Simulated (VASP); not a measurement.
# LuSb (P1) in VASP: notebook

LuSb is run at these levels: PBEsol; tasks: single point.

Everything below comes from runs of VASP 6.6.1. Logs are shortened: lines on timing, memory, paths and dates and some standing lists are left out, and cuts for length are marked.

## (1) The cell of the first run

The typed cell holds 2 atoms: a = 3.818 Å, b = 3.895 Å, c = 3.978 Å, α = 60.70°, β = 60.42°, γ = 59.55°.

## (2) Single point, PBEsol

File INCAR:

```
ALGO     = Normal         # electronic algorithm
EDIFF    = 1E-6           # SCF threshold, eV
ENCUT    = 600            # plane-wave cutoff, eV
GGA      = PS             # functional
GGA_COMPAT= F            
ISIF     = 2              # what is computed and relaxed
ISMEAR   = -5             # smearing method
ISYM     = 0            
LASPH    = T              # aspherical terms in the spheres
LCHARG   = T              # write CHGCAR
LELF     = T              # ELF
LREAL    = F              # projectors in reciprocal space
LVHAR    = T            
LWAVE    = F              # write WAVECAR
NBANDS   = 22             # bands
NELM     = 120            # most SCF steps
PREC     = Accurate       # precision mode
SIGMA    = 0.1            # smearing width, eV
```

File KPOINTS:

```
k-points
0
Gamma
  6 6 6
```

File POSCAR:

```
LuSb
1.0
    0.0416980000      2.6962160000      2.7035970000
    2.7583950000     -0.0047130000      2.7500090000
    2.8206640000      2.8048950000     -0.0669810000
Lu Sb
1 1
Direct
    0.9821330000      0.0186940000      0.0018070000
    0.4928020000      0.4852930000      0.5034790000
```

Potentials or basis: VASP PAW PBE potentials, release 64 (Lu, Sb).

Command:

```sh
> cat potpaw_PBE.64/Lu/POTCAR potpaw_PBE.64/Sb/POTCAR > POTCAR
> mpirun -np 1 vasp_std > vasp.out
```

OUTCAR:

```text
EDIFF = 1E-6
   ENCUT = 600
   GGA = PS
   ISIF = 2
   ISMEAR = -5
   ISYM = 0
   LASPH = T
   LREAL = F
   NELM = 120
   PREC = Accurate

 ion  position               nearest neighbor table
   1  0.982  0.019  0.002-   2 2.68   2 2.70   2 2.72   2 2.79   2 2.83   2 2.86
   2  0.493  0.485  0.503-   1 2.68   1 2.70   1 2.72   1 2.79   1 2.83   1 2.86

IMPORTANT INFORMATION: All symmetrisations will be switched off!
NOSYMM: (Re-)initialisation of all symmetry stuff for point group C_1.

----------------------------------------------------------------------------------------

                                     Primitive cell

  volume of cell :      42.0444

  direct lattice vectors                    reciprocal lattice vectors
     0.041698000  2.696216000  2.703597000    -0.183453121  0.188886443  0.184336267
     2.758395000 -0.004713000  2.750009000     0.184659706 -0.181444787  0.178101395
     2.820664000  2.804895000 -0.066981000     0.176655290  0.174646894 -0.176894679

  length of vectors
     3.818475636  3.895037187  3.978450429     0.321423389  0.314231642  0.304959598

  position of ions in fractional coordinates (direct lattice)
     0.982133000  0.018694000  0.001807000
     0.492802000  0.485293000  0.503479000

  ion indices of the primitive-cell ions
   primitive index   ion index
                 1           1
                 2           2

----------------------------------------------------------------------------------------

 KPOINTS: k-points

Automatic generation of k-mesh.
 Grid dimensions read from file:
 generate k-points for:    6    6    6

 Generating k-lattice:

  Cartesian coordinates                     Fractional coordinates (reciprocal lattice)
    -0.030575520  0.031481074  0.030722711     0.166666667  0.000000000  0.000000000
     0.030776618 -0.030240798  0.029683566    -0.000000000  0.166666667  0.000000000
     0.029442548  0.029107816 -0.029482446     0.000000000  0.000000000  0.166666667

  Length of vectors
     0.053570565  0.052371940  0.050826600

  Shift w.r.t. Gamma in fractional coordinates (k-lattice)
     0.000000000  0.000000000  0.000000000

 TETIRR: Found    648 inequivalent tetrahedra from     1296
[... 43 lines left out ...]
   ISTART =      0    job   : 0-new  1-cont  2-samecut
   ICHARG =      2    charge: 1-file 2-atom 10-const
   ISPIN  =      1    spin polarized calculation?
   LNONCOLLINEAR =      F non collinear calculations
   LSORBIT =      F    spin-orbit coupling
   LASPH  =      T    aspherical Exc in radial PAW
   ENCUT  =  600.0 eV  44.10 Ry    6.64 a.u.   7.63  7.78  7.95*2*pi/ulx,y,z
   NELM   =    120;   NELMIN=  2; NELMDL= -5     # of ELM steps
   EDIFF  = 0.1E-05   stopping-criterion for ELM
   LREAL  =      F    real-space projection
   EDIFFG = 0.1E-04   stopping-criterion for IOM
   NSW    =      0    number of steps for IOM
   IBRION =     -1    ionic relax: 0-MD 1-quasi-New 2-CG
   NFREE  =      0    steps in history (QN), initial steepest desc. (CG)
   ISIF   =      2    stress and relaxation
   ISYM   =      0    0-nonsym 1-usesym 2-fastsym
   POTIM  = 0.5000    time-step for ionic-motion
   TEBEG  =    0.0;   TEEND  =   0.0 temperature during run
   PSTRESS=    0.0 pullay stress
   NELECT =      30.0000    total number of electrons
   NUPDOWN=      -1.0000    fix difference up-down
   EMIN   =  10.00;   EMAX   =-10.00  energy-range for DOS
   EFERMI =   0.00;   METHOD = LEGACY
   ISMEAR =    -5;   SIGMA  =   0.10  broadening in eV -4-tet -1-fermi 0-gaus
   EFERMI_NEDOS =   21; number of points for ismear=-14 and -15
   IALGO  =     38    algorithm
   IMIX   =      4    mixing-type and parameters
     AMIX     =   0.40;   BMIX     =  1.00
     AMIX_MAG =   1.60;   BMIX_MAG =  1.00
  volume/ion in A,a.u.               =      21.02       141.86
  Fermi-wavevector in a.u.,A,eV,Ry     =   1.462893  2.764467 29.117238  2.140057
  Thomas-Fermi vector in A             =   2.579053
   LORBIT       =      0    0 simple, 1 ext, 2 COOP (PROOUT), +10 PAW based schemes
   GGA     = PS    functional components
   LHFCALC =     F    Hartree Fock is set to
   AEXX    =    0.0000 exact exchange contribution
   IVDW    =     0    specifies the selected vdW correction
   LEPSILON=     F    determine dielectric tensor
   LRPA    =     F    only Hartree local field effects (RPA)
 non-spin polarized calculation
 Fermi weights with tetrahedron method with Bloechl corrections
  energy-cutoff  :      600.00
  volume of cell :       42.04
 maximum number of plane-waves:      1422
 NGX is ok and might be reduce to    32
   NGX = 15   NGY = 15   NGZ = 15

 number of electron      30.0000000 magnetization

 Free energy of the ion-electron system (eV)
  ---------------------------------------------------
  ext. energy  EPLUGINS =         0.00000000
  ---------------------------------------------------
  free energy    TOTEN  =       -10.58629982 eV

  energy without entropy =      -10.58629982  energy(sigma->0) =      -10.58629982

 E-fermi :   7.2993     XC(G=0): -11.8513

 val. band max:        7.7988717144   @ k =   0.0000   0.0000   0.0000
 cond. band min:       6.9263836475   @ k =   0.3333  -0.0000   0.3333
 fundamental gap:     -0.8724880669
 Fermi energy:         7.2993112507

 k-point     1 :       0.0000    0.0000    0.0000
  band No.  band energies     occupation
      1     -48.5263      2.00000
      2     -19.2977      2.00000
      3     -19.2651      2.00000
      4     -19.2531      2.00000
      5      -4.5806      2.00000
      6       2.4896      2.00000
[... 589 lines left out ...]
     21      14.5426      0.00000
     22      17.9651      0.00000

 [... further k-points ...]

------------------------ aborting loop because EDIFF is reached ----------------------------------------

  FORCE on cell =-STRESS in cart. coord.  units (eV):
  Direction    XX          YY          ZZ          XY          YZ          ZX
  --------------------------------------------------------------------------------------
  -------------------------------------------------------------------------------------
  Total        7.3959196      7.5842482      7.5297663      0.0263348      0.1431292     -0.1050830
  in kB      281.8349940    289.0115994    286.9354671      1.0035366      5.4542000     -4.0043800
  external PRESSURE =     285.9273535 kB  Pullay stress =       0.0000000 kB

 VOLUME and BASIS-vectors are now :
 -----------------------------------------------------------------------------
  energy-cutoff  :      600.00
  volume of cell :       42.04
      direct lattice vectors                 reciprocal lattice vectors
     0.041698000  2.696216000  2.703597000    -0.183453121  0.188886443  0.184336267
     2.758395000 -0.004713000  2.750009000     0.184659706 -0.181444787  0.178101395
     2.820664000  2.804895000 -0.066981000     0.176655290  0.174646894 -0.176894679

 POSITION                                       TOTAL-FORCE (eV/Angst)
 -----------------------------------------------------------------------------------
      0.09762      2.65302      2.70658        -0.993800      0.409080     -0.770620
      2.77932      2.73862      2.63317         0.993800     -0.409080      0.770620
 -----------------------------------------------------------------------------------
    total drift:                                0.000301      0.000051     -0.000141

  FREE ENERGIE OF THE ION-ELECTRON SYSTEM (eV)
  ---------------------------------------------------
  free  energy   TOTEN  =       -10.5862998206 eV

  energy  without entropy=      -10.5862998206  energy(sigma->0) =      -10.58629982
```

stdout:

```text
POSCAR found type information on POSCAR LuSb
 POSCAR found :  2 types and       2 ions
 scaLAPACK will be used
 -----------------------------------------------------------------------------
[... 23 lines left out ...]
|     Tetrahedron method does not include variations of the Fermi             |
|     occupations, so forces and stress will be inaccurate. We suggest        |
|     using a different smearing scheme ISMEAR = 1 or 2 for metals in         |
|     relaxations.                                                            |
|                                                                             |
 -----------------------------------------------------------------------------
```

It took 1.8 min on 1 thread of Intel Xeon Platinum 8259CL at 2.50GHz (Skylake/Cascade Lake), shared host; peak memory 0.28 GiB.

Results:

```
Free energy            : -10.5863 eV
Pressure               : 28.6 GPa
Largest force          : 1.322 eV/Å
Band gap on the k mesh : zero (bands 15 and 16 overlap by 1.45 eV)
```

Forces in eV/Å, atoms in the order of the input:
```
Lu  -0.994  0.409 -0.771
Sb   0.994 -0.409  0.771
```

Caveat: the cell stands under pressure; the PAW data sets were made with another functional, which shifts forces and pressure a little; spin-orbit coupling is left out, which moves the levels of the heavy elements; tetrahedron occupations give inexact forces and stress in metals.

## (3) Single point, PBEsol

File INCAR:

```
PREC = Accurate
ENCUT = 600
EDIFF = 1E-6
ISMEAR = -5
SIGMA = 0.1
LREAL = F
LASPH = T
NELM = 120
ALGO = Normal
ISIF = 2
LWAVE = F
LCHARG = T
GGA = PS
LELF = T
LVHAR = T
NBANDS = 22
GGA_COMPAT = F
```

File KPOINTS:

```
regular mesh
0
Gamma
  6 6 6
```

POSCAR is that of step 2.

Potentials or basis: VASP PAW PBE potentials, release 64 (Lu, Sb).

Command:

```sh
> cat potpaw_PBE.64/Lu/POTCAR potpaw_PBE.64/Sb/POTCAR > POTCAR
> mpirun -np 1 vasp_std > vasp.out
```

OUTCAR:

```text
PREC = Accurate
   ENCUT = 600
   EDIFF = 1E-6
   ISMEAR = -5
   LREAL = F
   LASPH = T
   NELM = 120
   ISIF = 2
   GGA = PS

 ion  position               nearest neighbor table
   1  0.982  0.019  0.002-   2 2.68   2 2.70   2 2.72   2 2.79   2 2.83   2 2.86
   2  0.493  0.485  0.503-   1 2.68   1 2.70   1 2.72   1 2.79   1 2.83   1 2.86

  Warning from LATTYP: Got some problem with cell dimensions!
  Tried to take original basis but could not verify dimensions!
  LATTYP: Found a triclinic cell.
 ALAT       =     6.7169264883
 B/A-ratio  =     0.5798838492
 C/A-ratio  =     0.5844383340
 COS(alpha) =     0.0029992063
 COS(beta)  =     0.2720457008
 COS(gamma) =     0.8716768448

  Lattice vectors:

 A1 = (  -5.4750920000,   2.7056420000,  -2.7964210000)
 A2 = (  -2.7583950000,   0.0047130000,  -2.7500090000)
 A3 = (  -2.7789660000,  -0.1086790000,   2.7705780000)

Analysis of symmetry for initial positions (statically):
=====================================================================
 Subroutine PRICEL returns:
 Original cell was already a primitive cell.
[... 168 lines left out ...]
  ---------------------------------------------------
  free energy    TOTEN  =       -10.58629982 eV

  energy without entropy =      -10.58629982  energy(sigma->0) =      -10.58629982

 E-fermi :   7.2993     XC(G=0): -11.8513

 val. band max:        7.7988717143   @ k =   0.0000   0.0000   0.0000
 cond. band min:       6.9263836474   @ k =   0.3333  -0.0000   0.3333
 fundamental gap:     -0.8724880669
 Fermi energy:         7.2993112507

 k-point     1 :       0.0000    0.0000    0.0000
  band No.  band energies     occupation
      1     -48.5263      2.00000
      2     -19.2977      2.00000
      3     -19.2651      2.00000
      4     -19.2531      2.00000
      5      -4.5806      2.00000
      6       2.4896      2.00000
[... 589 lines left out ...]
     21      14.5426      0.00000
     22      17.9651      0.00000

 [... further k-points ...]

------------------------ aborting loop because EDIFF is reached ----------------------------------------

  FORCE on cell =-STRESS in cart. coord.  units (eV):
  Direction    XX          YY          ZZ          XY          YZ          ZX
  --------------------------------------------------------------------------------------
  -------------------------------------------------------------------------------------
  Total        7.3959195      7.5842482      7.5297663      0.0263348      0.1431292     -0.1050830
  in kB      281.8349926    289.0116002    286.9354673      1.0035349      5.4541995     -4.0043792
  external PRESSURE =     285.9273534 kB  Pullay stress =       0.0000000 kB

 VOLUME and BASIS-vectors are now :
 -----------------------------------------------------------------------------
  energy-cutoff  :      600.00
  volume of cell :       42.04
      direct lattice vectors                 reciprocal lattice vectors
     0.041698000  2.696216000  2.703597000    -0.183453121  0.188886443  0.184336267
     2.758395000 -0.004713000  2.750009000     0.184659706 -0.181444787  0.178101395
     2.820664000  2.804895000 -0.066981000     0.176655290  0.174646894 -0.176894679

 POSITION                                       TOTAL-FORCE (eV/Angst)
 -----------------------------------------------------------------------------------
      0.09762      2.65302      2.70658        -0.993800      0.409080     -0.770620
      2.77932      2.73862      2.63317         0.993800     -0.409080      0.770620
 -----------------------------------------------------------------------------------
    total drift:                                0.000301      0.000051     -0.000141

  FREE ENERGIE OF THE ION-ELECTRON SYSTEM (eV)
  ---------------------------------------------------
  free  energy   TOTEN  =       -10.5862998206 eV

  energy  without entropy=      -10.5862998206  energy(sigma->0) =      -10.58629982
```

It took 1.9 min on 1 thread of Intel Xeon Platinum 8259CL at 2.50GHz (Skylake/Cascade Lake), shared host; peak memory 0.29 GiB.

What came out:

```yaml
Free_energy: -10.5863 eV
Pressure: 28.6 GPa
Largest_force: 1.322 eV/Å
Band_gap_on_the_k_mesh: zero (bands 15 and 16 overlap by 1.45 eV)
```

Forces on the atoms (eV/Å):
```
Lu  -0.994  0.409 -0.771
Sb   0.994 -0.409  0.771
```

Caveat: the cell stands under pressure; the PAW data sets were made with another functional, which shifts forces and pressure a little; spin-orbit coupling is left out, which moves the levels of the heavy elements; tetrahedron occupations give inexact forces and stress in metals.
